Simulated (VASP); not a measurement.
Computed with PBE GGA, VASP's PBE PAW potentials (set 64) (plane waves; VASP).

VASP input:

### POSCAR
```
C
1
   -0.0000000000     1.7725334901     1.7725334901
    1.7725334901     0.0000000000     1.7725334901
    1.7725334901     1.7725334901    -0.0000000000
C
2
Direct
  0.0000000000   0.0000000000   0.0000000000
  0.2500000000   0.2500000000   0.2500000000
```

**KPOINTS**
```
Automatic mesh
0
Gamma
13 13 13
0 0 0
```

### INCAR
```
SYSTEM = C
PREC = Accurate
ENCUT = 620
EDIFF = 1E-6
NELM = 100
ALGO = Normal
LREAL = .FALSE.
LASPH = .TRUE.
ISMEAR = 0
SIGMA = 0.05
GGA = PE
LWAVE = .FALSE.
LCHARG = .FALSE.
IBRION = 2
ISIF = 3
NSW = 40
EDIFFG = -0.02
PSTRESS = 100
```

POTCAR, in this order: C (PBE.64 set). Program: vasp_std.

Q: What does the run give for the energy per atom (σ→0)?

A: 
```
Property                        Value
---------------------  --------------
energy per atom (σ→0)  -9.092 eV/atom
```

OSZICAR:
```
...
DAV:   5    -0.188564663453E+02   -0.12611E-06   -0.12611E-06  1448   0.795E-03    0.566E+00
DAV:   6    -0.183516842136E+02    0.50478E+00   -0.38561E-01  1400   0.500E+00    0.339E+00
DAV:   7    -0.181818657149E+02    0.16982E+00   -0.42412E-01  1600   0.535E+00    0.786E-01
DAV:   8    -0.181831495145E+02   -0.12838E-02   -0.18555E-03  1400   0.516E-01    0.470E-02
DAV:   9    -0.181831636897E+02   -0.14175E-04   -0.13029E-04  1944   0.102E-01    0.273E-02
DAV:  10    -0.181831766539E+02   -0.12964E-04   -0.13400E-05  1384   0.433E-02    0.631E-03
DAV:  11    -0.181831764842E+02    0.16974E-06   -0.38131E-08   944   0.223E-03
   1 F= -.17487988E+02 E0= -.17487988E+02  d E =-.174880E+02
```

The compound is C in the diamond structure. It was relaxed first under an external pressure of 10 GPa. With PSTRESS set, F and E0 in the last line of OSZICAR include the PV term (-17.488 eV per cell, an enthalpy), while the energy per atom in the table leaves it out.
